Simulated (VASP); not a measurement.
```
CELL_PARAMETERS angstrom
      0.00000     3.00000     3.00000
      3.00000     0.00000     3.00000
      3.00000     3.00000     0.00000
ATOMIC_POSITIONS crystal
  Li 0.28333 0.28333 0.21667
  Li 0.75000 0.75000 0.75000
  Se 0.00000 0.00000 0.00000
```

Calculation: PBE GGA, VASP's PBE PAW potentials (set 64) (plane waves; VASP). Settings: 600 eV cut-off, 6×6×6 Γ-centred mesh, Gaussian smearing of 0.050 eV, potentials Li_sv Se.

Question: Which forces act on the atoms, in eV/Å?

Answer: 
| atom | Fx | Fy | Fz |
|---|---|---|---|
| Li1 | 0.000 | 0.000 | -0.461 |
| Li2 | 0.000 | 0.000 | 0.139 |
| Se3 | 0.000 | 0.000 | 0.322 |

Question: Give the stress tensor in GPa (positive for a compressed cell).

Answer: 
```
 0.32  -0.71   0.00
-0.71   0.32   0.00
 0.00   0.00   0.43
```
The pressure is its mean diagonal, 0.36 GPa.

The compound is Li2Se in the antifluorite structure. This cell was strained or had an atom moved on purpose.
